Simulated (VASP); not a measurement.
Calculation: vdW-DF-cx, VASP's PBE PAW potentials (set 64) (plane waves; VASP).

The input files of a VASP run:

### INCAR
```
SYSTEM = AlB2
PREC = Accurate; ENCUT = 520; LREAL = .False.
LASPH = .True.
EDIFF = 1E-6; NELM = 100; ALGO = Normal
ISMEAR = 1; SIGMA = 0.1
GGA = CX; LUSE_VDW = .True.; AGGAC = 0.0
IBRION = 2; NSW = 60; ISIF = 3
EDIFFG = -0.02
LWAVE = .False.; LCHARG = .False.
```

### KPOINTS
```
Regular mesh
0
gamma
  11 11 8
0 0 0
```

**POSCAR**
```
AlB2
1.0
  1.4970540774  -2.5929732658   0.0000000000
  1.4970540774   2.5929732658   0.0000000000
  0.0000000000   0.0000000000   3.2763819322
Al B
1 2
direct
  0.0000000000   0.0000000000   0.0000000000
  0.3333330000   0.6666670000   0.5000000000
  0.6666670000   0.3333330000   0.5000000000
```

POTCAR, in this order: Al B (PBE.64 set). Program: vasp_std.

The run wrote:

File OSZICAR:
```
       N       E                     dE             d eps       ncg     rms          rms(c)
DAV:   1     0.775392664279E+01    0.77539E+01   -0.38733E+03  1344   0.871E+02
DAV:   2    -0.162586376521E+02   -0.24013E+02   -0.23052E+02  1856   0.125E+02
DAV:   3    -0.165398182976E+02   -0.28118E+00   -0.27436E+00  1672   0.159E+01
DAV:   4    -0.165407592832E+02   -0.94099E-03   -0.94138E-03  1952   0.727E-01
DAV:   5    -0.165407596792E+02   -0.39591E-06   -0.39722E-06  1776   0.141E-02    0.566E+00
DAV:   6    -0.152900059868E+02    0.12508E+01   -0.26953E+00  1456   0.943E+00    0.267E+00
DAV:   7    -0.151010002337E+02    0.18901E+00   -0.97752E-01  1664   0.577E+00    0.878E-01
DAV:   8    -0.151004762657E+02    0.52397E-03   -0.16606E-02  1352   0.141E+00    0.202E-01
DAV:   9    -0.151003205672E+02    0.15570E-03   -0.14966E-03  1872   0.252E-01    0.862E-02
DAV:  10    -0.151003265661E+02   -0.59989E-05   -0.46757E-05  1584   0.604E-02    0.233E-02
DAV:  11    -0.151003274095E+02   -0.84341E-06   -0.33241E-06  1736   0.171E-02
   1 F= -.15100327E+02 E0= -.15100015E+02  d E =-.151003E+02
       N       E                     dE             d eps       ncg     rms          rms(c)
DAV:   1    -0.151020296495E+02   -0.17031E-02   -0.52843E-02  1560   0.291E+00    0.161E-01
DAV:   2    -0.151019056421E+02    0.12401E-03   -0.18148E-04  1904   0.134E-01    0.864E-02
DAV:   3    -0.151018235930E+02    0.82049E-04   -0.69910E-05  1624   0.841E-02    0.112E-02
DAV:   4    -0.151018217604E+02    0.18326E-05   -0.20614E-06  1704   0.156E-02    0.776E-03
DAV:   5    -0.151018218081E+02   -0.47664E-07   -0.39139E-07   928   0.423E-03
   2 F= -.15101822E+02 E0= -.15101684E+02  d E =-.149440E-02
       N       E                     dE             d eps       ncg     rms          rms(c)
DAV:   1    -0.151027018146E+02   -0.88005E-03   -0.75850E-03  1560   0.110E+00    0.607E-02
DAV:   2    -0.151026874856E+02    0.14329E-04   -0.27083E-05  1888   0.516E-02    0.324E-02
DAV:   3    -0.151026810221E+02    0.64635E-05   -0.10156E-05  1640   0.318E-02    0.420E-03
DAV:   4    -0.151026812176E+02   -0.19546E-06   -0.27311E-07   952   0.566E-03
   3 F= -.15102681E+02 E0= -.15102470E+02  d E =-.235381E-02
       N       E                     dE             d eps       ncg     rms          rms(c)
DAV:   1    -0.151026805334E+02    0.48870E-06   -0.80322E-06  1488   0.359E-02    0.246E-03
DAV:   2    -0.151026804273E+02    0.10618E-06   -0.25214E-08   728   0.165E-03
   4 F= -.15102680E+02 E0= -.15102472E+02  d E =-.235302E-02
       N       E                     dE             d eps       ncg     rms          rms(c)
DAV:   1    -0.151027472304E+02   -0.66697E-04   -0.10229E-03  1768   0.284E-01    0.221E-02
DAV:   2    -0.151027260291E+02    0.21201E-04   -0.53071E-05  1672   0.500E-02    0.113E-02
DAV:   3    -0.151027223969E+02    0.36322E-05   -0.18227E-05  1608   0.266E-02    0.329E-03
DAV:   4    -0.151027223233E+02    0.73635E-07   -0.51883E-07   864   0.609E-03
   5 F= -.15102722E+02 E0= -.15102500E+02  d E =-.418960E-04
```

OUTCAR:
```
------------------------ aborting loop because EDIFF is reached ----------------------------------------
  FORCE on cell =-STRESS in cart. coord.  units (eV):
  Direction    XX          YY          ZZ          XY          YZ          ZX
  --------------------------------------------------------------------------------------
  Total       -0.0101710     -0.0101710      0.0049676     -0.0000000     -0.0000000      0.0000000
  in kB       -0.6328658     -0.6328655      0.3090973     -0.0000000     -0.0000000      0.0000000
  external PRESSURE =      -0.3188780 kB  Pullay stress =       0.0000000 kB
  volume of cell :       25.75
      direct lattice vectors                 reciprocal lattice vectors
     1.504057311 -2.605103215 -0.000000000     0.332434141 -0.191930975 -0.000000000
     1.504057311  2.605103215 -0.000000000     0.332434141  0.191930975 -0.000000000
     0.000000000 -0.000000000  3.285813764     0.000000000  0.000000000  0.304338612
 POSITION                                       TOTAL-FORCE (eV/Angst)
 -----------------------------------------------------------------------------------
      0.00000     -0.00000      0.00000        -0.000000      0.000000      0.000000
      1.50406      0.86837      1.64291         0.000000     -0.000000      0.000000
      1.50406     -0.86837      1.64291         0.000000      0.000000     -0.000000
 -----------------------------------------------------------------------------------
    total drift:                                0.000000     -0.000000      0.000000
  FREE ENERGIE OF THE ION-ELECTRON SYSTEM (eV)
  ---------------------------------------------------
  free  energy   TOTEN  =       -15.1027223233 eV

  energy  without entropy=      -15.1020546732  energy(sigma->0) =      -15.10249977

 reached required accuracy - stopping structural energy minimisation
```
(Selected blocks of OUTCAR.)

**CONTCAR**
```
AlB2
   1.00000000000000
     1.5040573106409516   -2.6051032151671638   -0.0000000000000000
     1.5040573106409516    2.6051032151671638   -0.0000000000000000
     0.0000000000000000   -0.0000000000000000    3.2858137641887279
  Al              B
     1     2
Direct
     0.0000000000000000    0.0000000000000000    0.0000000000000000
     0.3333330000000032    0.6666669999999968    0.5000000000000000
     0.6666669999999968    0.3333330000000032    0.5000000000000000
```

The compound is AlB2 in the AlB2 type structure. This run relaxes it. Symmetry was kept, so distortions that lower it aren't found. The electron count is odd and the run is not spin-polarised, which forces a metal.
